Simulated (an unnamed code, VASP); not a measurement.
# ZrO2: VASP beside the unnamed code, part 2 of 2

Wanted: the spread between two codes on one cell, functional and k mesh. Of the first pair: The structure shown is frame 50 of the unnamed code's trajectory.

VASP 6.6.1 and the unnamed code.

So far. Step 3 (VASP: single point, PBEsol, pair 1): The run ends at a pressure of 5.75 GPa, with forces up to 6.3 eV/Å.

### Step 6. VASP: single point, PBEsol, pair 2

Level of this step: PBEsol; plane waves and PAW (Zr_sv, O) (VASP).

The same cell, functional, mesh and smearing now go to VASP, with its own data sets.

File INCAR:

```
SYSTEM = ZrO2
PREC = Accurate
ENCUT = 520
EDIFF = 1E-06
NELM = 120
ISMEAR = -1
SIGMA = 0.1
LREAL = Auto
ALGO = Normal
GGA = PS
NBANDS = 200
LASPH = .TRUE.
LORBIT = 11
LWAVE = .FALSE.
LCHARG = .FALSE.
ISIF = 2
GGA_COMPAT = .FALSE.
EFERMI = MIDGAP
NCORE = 2
```

File POSCAR:

```
ZrO2
1.0
    8.1976756588      0.0000000000      0.0000000000
    0.0000000000      8.1976756588      0.0000000000
    0.0000000000      0.0000000000      8.1976756588
Zr O
14 28
Direct
    0.4198429095      0.2682384729      0.4629726959
    0.3506687895      0.8718806766      0.5936701088
    0.0281894955      0.3903660175      0.9078611194
    0.6570796680      0.8700546712      0.8880239110
    0.8823926807      0.7419748296      0.6191006099
    0.5954320716      0.9435984445      0.2968922047
    0.4833019950      0.5100764136      0.7750786033
    0.8453985359      0.4364704276      0.3761034381
    0.3812750260      0.1999141059      0.8941566250
    0.7563562232      0.1755807451      0.6207852337
    0.1740811737      0.8841596450      0.8822577228
    0.3737724115      0.5535308042      0.2209162786
    0.9065062231      0.6966877244      0.1926736389
    0.0948117530      0.0921661251      0.2624403660
    0.1240069798      0.7940572756      0.6544558755
    0.3610089156      0.4289335351      0.9777605670
    0.1258366448      0.5341032242      0.2156747929
    0.7472399806      0.9175707813      0.0969345499
    0.2186685683      0.5828308168      0.8595477905
    0.5774578304      0.4552346489      0.5277674038
    0.1614090451      0.2285502718      0.0421045374
    0.0755984217      0.8570611904      0.1163132136
    0.4143271997      0.0228531852      0.0922284598
    0.4168405951      0.7567198628      0.8028075608
    0.6383840027      0.1672616797      0.3572926183
    0.8612097250      0.8529794653      0.8286511058
    0.2954358163      0.3335502786      0.6625024246
    0.9252865465      0.4493956767      0.6006073191
    0.6222199087      0.9559786610      0.5844581073
    0.2553828777      0.0632653720      0.7139065076
    0.7742004276      0.6717289423      0.4161843115
    0.5693138146      0.6619572701      0.1291328646
    0.9651509755      0.9358944315      0.4245901088
    0.8902127826      0.1240679727      0.7763562825
    0.9358772315      0.1923313468      0.4381330940
    0.4517481728      0.7503589134      0.3970100960
    0.2944422420      0.0238502971      0.4200085662
    0.6009291176      0.3037429271      0.8442859035
    0.3792695795      0.3276131079      0.2319986883
    0.9248692331      0.6110641856      0.9540384353
    0.8322278514      0.4009373067      0.1443676292
    0.6974081725      0.6452915705      0.7762945577
```

File KPOINTS:

```
Automatic mesh
0
Gamma
1 1 1
0 0 0
```

PAW data sets: Zr_sv and O (PBE family, release 64).

The run is started by

```sh
$ mpirun -np 8 vasp_gam
```

The program printed:

```text
[banner, memory and clock lines left out]
running    8 mpi-ranks, on    1 nodes
[...]
[... a notice as in an earlier step ...]

 LDA part: xc-table for (Slater+PW92), standard interpolation
 POSCAR, INCAR and KPOINTS ok, starting setup
[...]
entering main loop
       N       E                     dE             d eps       ncg     rms          rms(c)
DAV:   1     0.460130488239E+04    0.46013E+04   -0.21234E+05   400   0.179E+03
DAV:   2     0.231394406785E+02   -0.45782E+04   -0.44077E+04   472   0.530E+02
DAV:   3    -0.435211292760E+03   -0.45835E+03   -0.45518E+03   520   0.161E+02
DAV:   4    -0.465573064374E+03   -0.30362E+02   -0.30297E+02   704   0.350E+01
[...]
DAV:  17    -0.382989824377E+03   -0.13741E-04   -0.41124E-05   480   0.200E-02    0.849E-03
DAV:  18    -0.382989830770E+03   -0.63926E-05   -0.15698E-05   432   0.879E-03    0.546E-03
DAV:  19    -0.382989831545E+03   -0.77474E-06   -0.15569E-06   288   0.395E-03
   1 F= -.38298983E+03 E0= -.38293360E+03  d E =-.112459E+00
```

OUTCAR, selected parts (step 6):

```text
  Total       -9.0933201     19.7390471     -3.2256103     -6.7858092    -19.5102580     13.2054217
  in kB      -26.4460533     57.4069630     -9.3810249    -19.7351319    -56.7415770     38.4052559
  external PRESSURE =       7.1932949 kB  Pullay stress =       0.0000000 kB

 POSITION                                       TOTAL-FORCE (eV/Angst)
 -----------------------------------------------------------------------------------
      3.44174      2.19893      3.79530         0.157588     -0.309331     -0.151151
      2.87467      7.14739      4.86672         1.493952     -2.524706     -2.728830
      0.23109      3.20009      7.44235        -0.496052      4.446968      0.137484
      5.38653      7.13243      7.27973        -5.858241     -1.821486      0.946314
      7.23357      6.08247      5.07519         1.408961     -1.461616     -0.161542
      4.88116      7.73531      2.43383        -1.268726     -2.425782     -1.997818
      3.96195      4.18144      6.35384        -0.216714      2.113226     -0.735820
      6.93030      3.57804      3.08317        -1.636097     -3.788834      0.938461
      3.12557      1.63883      7.33001         0.356438      0.177966      2.638179
      6.20036      1.43935      5.08900        -1.024905      1.752205     -2.728550
      1.42706      7.24805      7.23246        -2.287537     -3.842404      1.581180
      3.06406      4.53767      1.81100         0.461006      3.975721     -1.705034
      7.43124      5.71122      1.57948         1.026424      1.258132     -4.596737
      0.77724      0.75555      2.15140        -0.860522     -2.358836      2.478254
[...]
-----------------------------------------------------------------------------------
    total drift:                                0.014342     -0.006942      0.011985

  FREE ENERGIE OF THE ION-ELECTRON SYSTEM (eV)
  ---------------------------------------------------
  free  energy   TOTEN  =      -382.9898315447 eV

  energy  without entropy=     -382.8773721066  energy(sigma->0) =     -382.93360183

[... 2 parts as in an earlier step ...]

[... 1 further part left out ...]
[key lines of the parts left out:]
E-fermi :   6.7321
```

The run ends at a pressure of 0.72 GPa, with forces up to 6.7 eV/Å.

### Step 7. Comparison

Forces on 8 of the 42 atoms, those with the largest forces and the largest differences (eV/Å; atoms numbered as in POSCAR):

```
atom        unnamed x, y, z           VASP x, y, z
 Zr3   -0.532, 4.464, 0.192   -0.496, 4.447, 0.137
 Zr4  -5.505, -1.848, 0.980  -5.858, -1.821, 0.946
Zr10  -0.798, 1.687, -2.464  -1.025, 1.752, -2.729
Zr11  -2.312, -3.884, 1.516  -2.288, -3.842, 1.581
Zr13   1.066, 1.271, -4.635   1.026, 1.258, -4.597
 O26   6.115, 1.974, -0.783   6.324, 1.993, -0.766
 O34    2.898, 1.003, 3.292    3.107, 0.911, 3.529
 O37  -0.200, 3.365, -3.096  -0.227, 3.494, -3.211
```

The forces differ by 83 meV/Å r.m.s., which is 4.3 % of the r.m.s. force of 1.961 eV/Å (both taken over all components).

### Step 8. The unnamed code: dynamics, PBEsol

One frame of this run of dynamics is then solved in both programs, so the motion causes no difference.

The structure compared here is frame 150 of the unnamed code's trajectory.

This is the run of step 2 again, met here at its other cell.

### Step 9. VASP: single point, PBEsol, pair 3

The same cell, functional, mesh and smearing now go to VASP, with its own data sets.

INCAR is that of step 6.

File POSCAR:

```
ZrO2
1.0
    8.1976756588      0.0000000000      0.0000000000
    0.0000000000      8.1976756588      0.0000000000
    0.0000000000      0.0000000000      8.1976756588
Zr O
14 28
Direct
    0.3810352019      0.2479374745      0.5365402564
    0.3358126272      0.9037151881      0.5686733891
    0.9824895904      0.4454851780      0.9340919693
    0.6584768933      0.8702487506      0.9330585056
    0.9045237100      0.7336087997      0.5894062172
    0.6423207284      0.9045709185      0.3240972332
    0.4972474113      0.5405112601      0.7632769654
    0.8121394743      0.4223464240      0.3840914341
    0.3368219377      0.1646514276      0.9759926268
    0.7876494837      0.1676471548      0.6076965237
    0.1004143167      0.8370743471      0.8665215549
    0.3881549030      0.6067379593      0.1861765534
    0.9403322748      0.7483909166      0.1780780383
    0.0469664837      0.0705643922      0.2644056791
    0.1401437490      0.7752922004      0.5574069029
    0.4277996771      0.4073966987      0.9830464555
    0.1575577095      0.6316386761      0.1994819102
    0.8674456390      0.9747167357      0.0847673205
    0.1280541026      0.5990684682      0.8953713596
    0.6371634128      0.4106738471      0.6300431018
    0.1653782190      0.2308253069      0.1182871074
    0.1570282108      0.8947513861      0.1019345037
    0.5238029874      0.0823731053      0.1135325474
    0.3427833836      0.8033767465      0.7973353999
    0.7836723807      0.1920338234      0.3200526721
    0.8867176871      0.9338631240      0.7647858077
    0.3024296280      0.4175583595      0.6656176979
    0.9550494952      0.5011227781      0.5548153146
    0.5584622020      0.0419908466      0.5213974275
    0.1729097441      0.0608111397      0.7958399761
    0.7749858941      0.6840602426      0.3587518124
    0.5303039765      0.7305769647      0.0601896637
    0.9032957593      0.9341801651      0.3961797386
    0.8155423485      0.3229695965      0.8027743807
    0.0041325545      0.2486058347      0.4961597859
    0.4841279608      0.7156296790      0.3724237366
    0.2728868637      0.0383294013      0.3960725131
    0.5128074316      0.2054905647      0.7892956820
    0.3992980616      0.3938523716      0.3383032112
    0.8649440762      0.6900873169      0.9325740584
    0.8941534534      0.4803842167      0.1548521865
    0.5925281997      0.8119867481      0.7059480322
```

KPOINTS is that of step 6.

The run is started by

```sh
$ mpirun -np 8 vasp_gam
```

The program printed:

```text
[... set-up lines as in an earlier step ...]
 entering main loop
       N       E                     dE             d eps       ncg     rms          rms(c)
DAV:   1     0.456783833490E+04    0.45678E+04   -0.21220E+05   400   0.179E+03
DAV:   2     0.290688843160E+02   -0.45388E+04   -0.43708E+04   464   0.529E+02
DAV:   3    -0.435924947858E+03   -0.46499E+03   -0.46181E+03   512   0.162E+02
DAV:   4    -0.467674899242E+03   -0.31750E+02   -0.31690E+02   712   0.357E+01
[...]
DAV:  14    -0.387079963063E+03   -0.54840E-04   -0.17401E-04   528   0.362E-02    0.262E-02
DAV:  15    -0.387079989720E+03   -0.26658E-04   -0.49346E-05   544   0.188E-02    0.118E-02
DAV:  16    -0.387079998460E+03   -0.87396E-05   -0.12063E-05   424   0.883E-03    0.549E-03
   1 F= -.38708000E+03 E0= -.38707818E+03  d E =-.364273E-02
```

OUTCAR, selected parts (step 9):

```text
  Total        4.3771223     17.8221681      0.0042632     16.5274498    -16.9983287      0.1653927
  in kB       12.7299609     51.8321143      0.0123985     48.0666919    -49.4361465      0.4810106
  external PRESSURE =      21.5248246 kB  Pullay stress =       0.0000000 kB

 POSITION                                       TOTAL-FORCE (eV/Angst)
 -----------------------------------------------------------------------------------
      3.12360      2.03251      4.39838         0.657437      2.834140     -1.876849
      2.75288      7.40836      4.66180         2.497299     -4.297415      3.870206
      8.05413      3.65194      7.65738        -3.275887     -4.911926      1.032779
      5.39798      7.13402      7.64891         1.657277      4.564244     -2.932649
      7.41499      6.01389      4.83176        -0.654500      0.640398     -1.345965
      5.26554      7.41538      2.65684        -1.649915      3.316489     -1.017532
      4.07627      4.43094      6.25710        -3.113167     -1.864597      1.989499
      6.65766      3.46226      3.14866         0.465653     -0.001100     -1.849861
      2.76116      1.34976      8.00087         3.955308      0.097527     -1.777444
      6.45690      1.37432      4.98170         1.788771     -0.448688      3.495086
      0.82316      6.86206      7.10346         1.575291      2.708214      0.636670
      3.18197      4.97384      1.52622        -4.184822     -6.999760      1.677872
      7.70854      6.13507      1.45983         2.433705     -3.619556     -0.680788
      0.38502      0.57846      2.16751         1.236773      4.741500     -0.286133
[...]
-----------------------------------------------------------------------------------
    total drift:                                0.002456      0.016784      0.020473

  FREE ENERGIE OF THE ION-ELECTRON SYSTEM (eV)
  ---------------------------------------------------
  free  energy   TOTEN  =      -387.0800008343 eV

  energy  without entropy=     -387.0763580995  energy(sigma->0) =     -387.07817947

[... 2 parts as in an earlier step ...]

[... 1 further part left out ...]
[key lines of the parts left out:]
E-fermi :   6.2933
```

The run ends at a pressure of 2.15 GPa, with forces up to 8.3 eV/Å.

### Step 10. Differences

Forces on 9 of the 42 atoms, those with the largest forces and the largest differences (eV/Å; atoms numbered as in POSCAR):

```
atom        unnamed x, y, z           VASP x, y, z
 Zr1   0.595, 3.084, -1.771   0.657, 2.834, -1.877
 Zr2   2.291, -4.283, 3.759   2.497, -4.297, 3.870
 Zr3  -3.151, -4.726, 1.043  -3.276, -4.912, 1.033
 Zr4   1.493, 4.452, -2.900   1.657, 4.564, -2.933
Zr12  -4.173, -6.784, 1.693  -4.185, -7.000, 1.678
Zr14   1.167, 4.722, -0.231   1.237, 4.742, -0.286
 O19   3.922, 1.228, -2.141   4.088, 1.342, -2.188
 O20  -0.070, 0.684, -4.706   0.042, 0.594, -4.770
 O37  -1.789, 2.277, -1.409  -1.899, 2.435, -1.585
```

The forces differ by 80 meV/Å r.m.s., which is 3.8 % of the r.m.s. force of 2.110 eV/Å (both taken over all components).

### Step 11. Outcome

```
r.m.s. force difference (single point, PBEsol, pair 1) : 5.5 % of the r.m.s. force
r.m.s. force difference (single point, PBEsol, pair 2) : 4.3 % of the r.m.s. force
r.m.s. force difference (single point, PBEsol, pair 3) : 3.8 % of the r.m.s. force
```

The r.m.s. force difference is 5.5 % of the r.m.s. force (single point, PBEsol, pair 1), beyond the 3 % picked in this series as the mark of a large difference. What causes the difference of the single point, PBEsol, pair 1 pair stays open here; the unnamed code's own log doubts the convergence of this run. What causes the difference of the single point, PBEsol, pair 2 pair stays open here; the unnamed code's own log doubts the convergence of this run. What causes the difference of the single point, PBEsol, pair 3 pair stays open here; the unnamed code's own log doubts the convergence of this run. 6 further pairs of this series are not shown here. How closely two codes agree says nothing of how well the functional describes the real material.

[Lines on the potential files, build, host, timing and source positions are cut from VASP's logs without a mark.]

[Logs are printed without paths, hosts, clocks, repeated set-up lines and the standing remarks that a program may print on its own settings, such as how far it seeks lower states.]

[Hosts, paths, dates, database ids (printed as entryN), source tags and the programs' standing remarks are cut or masked in the printed files.]

[VASP runs that did not converge can be left out without a line of their own.]
